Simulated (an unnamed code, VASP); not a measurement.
# GaH3: VASP beside the unnamed code

Wanted: the spread between two codes on one cell, functional and k mesh. The cell is generated by rule, not measured, and may not be a known phase. The cell is taken from a series of runs on this material, whose earlier steps may have relaxed, scaled, displaced or heated it; both programs get it as it stands.

Calculated with the unnamed code; plane waves, with VASP 6.6.1 beside it; LDA.

The structure was built from a prototype and need not be the compound's stable phase.

**1. The starting structure**

The structure is trigonal, space group R-3c (No. 167). The conventional cell has a = 4.861 Å, b = 4.861 Å, c = 11.908 Å, α = 90.00°, β = 90.00°, γ = 120.00°. Ga has 6 H at 1.72 Å nearest. Nearest to H lie 2 Ga at 1.72 Å. Farther neighbours are not listed.

Coordinates:

```cif
data_structure
_symmetry_space_group_name_H-M 'R-3c:H'
_symmetry_Int_Tables_number 167
_cell_length_a 4.8614
_cell_length_b 4.8614
_cell_length_c 11.9079
_cell_angle_alpha 90.000
_cell_angle_beta 90.000
_cell_angle_gamma 120.000
_cell_volume 243.72
loop_
_atom_site_label
_atom_site_type_symbol
_atom_site_symmetry_multiplicity
_atom_site_Wyckoff_symbol
_atom_site_fract_x
_atom_site_fract_y
_atom_site_fract_z
_atom_site_occupancy
Ga1 Ga 6 b 0.00000 0.00000 0.50000 1
H1 H 18 e 0.66667 0.84979 0.58333 1
```

**2. The unnamed code: relaxation of cell and atoms, LDA**

The unnamed code runs on its default PAW (the set named soft_2) files.

The relaxed volume is the usual yardstick between codes: in a stiff, nearly cubic crystal its relative difference is about their pressure difference at one cell divided by the bulk modulus.

input.yaml

```yaml
crystal:
  lattice:
    - [3.4375096482, 3.4375096482, 0.0]
    - [3.4375096482, 0.0, 3.4375096482]
    - [3.4375096482, 0.0, -3.4375096482]
  atoms:
    - { symbol: Ga, position: [0.0, 0.0, 0.0] }
    - { symbol: Ga, position: [0.0, 0.5, 0.5] }
    - { symbol: H, position: [0.0164562571, 0.75, 0.7335437429] }
    - { symbol: H, position: [-0.0164562571, 0.25, 0.2664562571] }
    - { symbol: H, position: [0.5, 0.7664562571, 0.75] }
    - { symbol: H, position: [0.5, 0.2335437429, 0.25] }
    - { symbol: H, position: [0.0164562571, 0.7335437429, 0.2335437429] }
    - { symbol: H, position: [-0.0164562571, 0.2664562571, 0.7664562571] }
kpoints:
  mp_grid: { grid: [10, 10, 10] }
hamiltonian:
  xc: lda
scf:
  occupations: { method: methfessel_paxton, width: 0.15 }
output:
  forces: true
  stress: true
  eigenvalues: true
relax:
  adjacent_minimum: "off"
  f_tol: 0.002
  max_steps: 120
  cell: { stress_tol: 0.03 }
```

On the command line:

```sh
$ dft run input.yaml --threads 4 --pin off --max-ram 7168MiB --backend cpu --events-out ev --progress --plain --runs-dir out
```

Numbers of over 12 decimals in the logs are rounded to 6 here.

The program printed:

```text
Engine: dft, aarch64-unknown-linux-gnu
Pseudopotentials: kind: paw
Pseudopotential: Ga, paw, valence charge 13, recommended cutoff 420 eV (normal), Ga.paw
Pseudopotential: H, paw, valence charge 1, recommended cutoff 420 eV (normal), H.paw
Functional definition: SPW92
  exchange = slater_x
  correlation = pw_c
Crystal: 8 atoms, lattice volume = 81.238 Å³
Basis set: ecut = 420 eV, 1591 PW (Γ)
Bands: 24, of which v1, the nominal top of the filled ones, is band 16 counted from 1 (15 counted from 0)
Symmetry: 12 space group operations
Space group: R-3c (ITA 167), of the structure as read, at distance tolerance 4.3e-5 Å
k-points: 116 of 1000
Non-local potential: Ga, projectors of the file, l = 0: 2, l = 1: 2, l = 2: 3, l = 3: 1
Non-local potential: H, projectors of the file, l = 0: 2, l = 1: 1
PAW form: soft (Blöchl's): semilocal exchange-correlation on the pseudo side does not see the compensation charge
PAW frozen core: Ga, regenerated for the run's functional, and the local potential with it (the file was generated under x = pbe(κ = 0.804, μ = 0.219515), c = pbe(β = 0.066725))
PAW one-centre angular grid: Ga, 590 points (default); XC on 64 Gauss nodes
PAW one-centre angular grid: H, 110 points (default); XC on 64 Gauss nodes
Initial density: superposition of atomic densities (neutral atoms: chi_scale 0, normalization atom), corrected by the library's trained network
Initial wavefunctions: pseudopotential atomic-orbital guess
Functional: x = slater, c = lda
SCF iter   1: F=—  HF=-7505.802845 eV  |F-HF|=—  |Δ(HF+E_count)|=         —  Δρ=1.61e-2  dr2=1.22e-1  ethr=1.77e-3  ⟨swp⟩=5.2  Hψ=11877  notcnv=0  defer=18
preconditioner: auto → Kerker (q_TF=auto, 2.336 Å⁻¹)  [metal: Δε(μ)=0.074 eV  Ē_g=17.161 eV  σ=0.150 eV  W_gap=0.38  n_scr=14 (ndim 8)  ℏωp=23.3 eV  f_vac=0.137  D(μ)=0.91/eV (n_scr^D=0)]
SCF iter   2: F=—  HF=-7505.771875 eV  |F-HF|=—  |Δ(HF+E_count)|=   3.10e-2  S|Δr|=    0.00e0  Δρ=8.20e-3  dr2=3.65e-2  ethr=3.81e-4  ⟨swp⟩=1.0  Hψ=3712  notcnv=0  defer=14
SCF iter   3: F=—  HF=-7505.761216 eV  |F-HF|=—  |Δ(HF+E_count)|=   1.07e-2  S|Δr|=    0.00e0  Δρ=1.21e-3  dr2=1.19e-3  ethr=1.14e-4  ⟨swp⟩=2.0  Hψ=3213  notcnv=0  defer=14
SCF iter   4: F=—  HF=-7505.760865 eV  |F-HF|=—  |Δ(HF+E_count)|=   3.51e-4  S|Δr|=    0.00e0  Δρ=6.70e-4  dr2=5.06e-4  ethr=3.71e-6  ⟨swp⟩=2.0  Hψ=3785  notcnv=0  defer=14
SCF iter   5: F=—  HF=-7505.761283 eV  |F-HF|=—  |Δ(HF+E_count)|=   4.18e-4  S|Δr|=    0.00e0  Δρ=1.90e-4  dr2=5.99e-5  ethr=1.58e-6  ⟨swp⟩=3.0  Hψ=4602  notcnv=0  defer=14
SCF iter   6: F=—  HF=-7505.761321 eV  |F-HF|=—  |Δ(HF+E_count)|=   3.88e-5  S|Δr|=    0.00e0  Δρ=3.97e-5  dr2=1.65e-6  ethr=1.87e-7  ⟨swp⟩=3.0  Hψ=4321  notcnv=0  defer=14
SCF iter   7: F=-7505.761323 eV  HF=-7505.761323 eV  |F-HF|=1.26e-8  |Δ(HF+E_count)|=   1.73e-6  S|Δr|=    0.00e0  Δρ=6.52e-6  dr2=1.89e-8  ethr=3.13e-10  ⟨swp⟩=7.6  Hψ=13521  notcnv=0
SCF 1 converged in 7 iterations: F = -7505.761323 eV  dr2 = 1.89e-8
  greatest PAW one-centre occupation: 0.995 electrons in one spin orbital (limit 2), on the Ga atom at site 1 (counted from 0), in its partial waves of l = 2
relax step   1: F+E_penalty+E_count = -7505.76132308 eV  Δ(F+E_penalty+E_count) = +0.000e0 eV  max|allowed force component| = 7.936e-4 eV/Å  Δτ_max = 0.0000 Å  P = -0.292 GPa  Ω = 81.238 Å³  (7 SCF iters, dr2 threshold 1.00e-7 eV, accepted)
[...]
relax step  13: F+E_penalty+E_count = -7505.83315742 eV  Δ(F+E_penalty+E_count) = +8.166e-3 eV  max|allowed force component| = 4.046e-5 eV/Å  Δτ_max = 0.0000 Å  P = -0.084 GPa  Ω = 66.120 Å³  stress off target by 1.01e-1 GPa  SCF on the basis re-selected at this cell (its energy is not comparable with the rows above)  (7 SCF iters)
[...]
relax step  14: F+E_penalty+E_count = -7505.83348615 eV  Δ(F+E_penalty+E_count) = -3.287e-4 eV  max|allowed force component| = 2.674e-4 eV/Å  Δτ_max = 0.0052 Å  P = -0.001 GPa  Ω = 65.895 Å³  energy of the carried Pulay correction = +2.518e-4 eV  (6 SCF iters, dr2 threshold 2.56e-8 eV, accepted)
[...]
relax step  15: F+E_penalty+E_count = -7505.83320832 eV  Δ(F+E_penalty+E_count) = +2.778e-4 eV  max|allowed force component| = 2.643e-4 eV/Å  Δτ_max = 0.0000 Å  P = -0.002 GPa  Ω = 65.895 Å³  stress off target by 3.13e-3 GPa  SCF on the basis re-selected at this cell (its energy is not comparable with the rows above)  (5 SCF iters)
basis re-selected at this cell: Δ(F+E_penalty+E_count) = +2.778e-4 eV, ΔP = -0.002 GPa vs the last step (what re-selecting the basis moved, of the pressure what is left beyond the Pulay correction that the steps carried, after the strain that the cell walked since its last selection, with what the two solves' SCF thresholds leave and, on support functions, any second-order correction that the steps lacked; it is no m [...]
SCF converged after 5 iterations
Stability not checked: this state was not tested for a lower state beside it, because cold or Methfessel-Paxton smearing, or corrected tetrahedra, fill the levels in a way that the test cannot read (fill_not_monotonic; see scf.lower_state_search)
Free energy (F): -7505.833208 eV
Harris-Foulkes:  -7505.833208 eV  (|F-HF|=1.82e-12)
Internal energy: -7505.833106 eV  (E = F + TS)
E sigma→0 (E₀):  -7505.833183 eV
Entropy (-TS):   -0.000102 eV (-0.013 meV/atom)
Fermi energy:    4.222462 eV
--- Per-component energies (eV) ---
  E_band       = -205.526930
  E_kinetic    = 312.088950
  E_local      = -4342.420781  (includes V_loc(G=0)·N_el)
  E_nonlocal   = 864.613508
  E_hartree    = 1991.250375
  E_xc         = -189.402734
  E_vxc        = -185.002068  (∫ρ·V_xc dr)
  E_paw        = -3831.866780  (= ΣΔE_a)
  E_vpaw       = -837.300296  (= ΣTr[D̂ρ^β])
  E_aug_tail   = -0.006910  (compensation charges beyond the density's cutoff)
  E_ewald      = -2313.545694
  E_core_change = 3.456960  (= ΣΔE_core)
  E_smearing   = -0.000102  (= −TS)
  E_closure    = 0.000000  (closes the sum)
  Σ components = -7505.833208   (vs F -7505.833208, Δ=0.00e0)
--- Forces (eV/Å), atoms counted from 1 ---
  atom   1  Ga    -0.00000000    -0.00000000    -0.00000000
  atom   2  Ga    -0.00000000    -0.00000000     0.00000000
  atom   3  H     -0.00000000     0.00026427     0.00026427
  atom   4  H      0.00000000    -0.00026427    -0.00026427
  atom   5  H      0.00026427     0.00000000     0.00026427
  atom   6  H     -0.00026427    -0.00000000    -0.00026427
  atom   7  H     -0.00026427     0.00026427     0.00000000
  atom   8  H      0.00026427    -0.00026427    -0.00000000
  max |Σ_I F_I| component: 1.45e-19 eV/Å
--- Stress (GPa, compression-positive) ---
       -0.002317       0.000811      -0.000811
        0.000811      -0.002317      -0.000811
       -0.000811      -0.000811      -0.002317
  P = ⅓ Tr σ = -0.0023 GPa (-0.023 kbar)
--- Band table (eV; the first three rows and the last of 116) ---
  k-point 0: bands = [... 12 lower, 1.2659, 1.2659, 2.6951, 4.3367, 4.3367, 8.2876, 8.2876, 9.6929, ... 4 higher]
  k-point 1: bands = [... 12 lower, 0.7258, 1.2572, 3.2690, 4.0418, 4.1924, 8.0651, 8.4982, 9.5154, ... 4 higher]
  k-point 2: bands = [... 12 lower, 0.7025, 1.2533, 3.3302, 3.7683, 4.1926, 7.5156, 8.7992, 9.4861, ... 4 higher]
  k-point 115: bands = [... 12 lower, 2.2330, 2.2330, 2.2330, 2.2330, 6.6214, 6.6214, 11.8952, 11.8952, ... 4 higher]
--- Relaxed structure (13 steps of the walk, 12 accepted, 2 SCFs on fresh bases) ---
  F+E_penalty+E_count = -7505.83320832 eV   max|allowed force component| = 2.643e-4 eV/Å   (the final SCF, on the basis selected at the relaxed cell)
  cell:  # Å, volume = 65.8949 Å³
    - [3.318622, 3.318622, -0.218316]
    - [3.100306, -2.7755575615628914e-17, 3.100306]
    - [3.318622, 0.218316, -3.318622]
  atoms:
    - { symbol: Ga, position: [3.7848405972151285e-19, 1.7347186070569349e-19, -9.619803184588454e-19] }
    - { symbol: Ga, position: [4.553649124439119e-18, 0.5, 0.500000] }
    - { symbol: H, position: [0.148198, 0.750000, 0.601802] }
    - { symbol: H, position: [-0.148198, 0.250000, 0.398198] }
    - { symbol: H, position: [0.500000, 0.898198, 0.750000] }
    - { symbol: H, position: [0.500000, 0.101802, 0.250000] }
    - { symbol: H, position: [0.148198, 0.601802, 0.101802] }
    - { symbol: H, position: [-0.148198, 0.398198, 0.898198] }
```

The job ended after 47 s (4 threads of Arm Neoverse V2, shared host; peak memory 0.5 GiB).

The column dr2 measures how far the density is from self-consistency, as an energy; F and HF (Harris–Foulkes) agree once it is small.

[end of part 1 of 2]

[Lines on the potential files, build, host, timing and source positions are cut from VASP's logs without a mark.]

[Logs are printed without paths, hosts, clocks, repeated set-up lines and the standing remarks that a program may print on its own settings, such as how far it seeks lower states.]

[Hosts, paths, dates, database ids (printed as entryN), source tags and the programs' standing remarks are cut or masked in the printed files.]

[VASP runs that did not converge can be left out without a line of their own.]
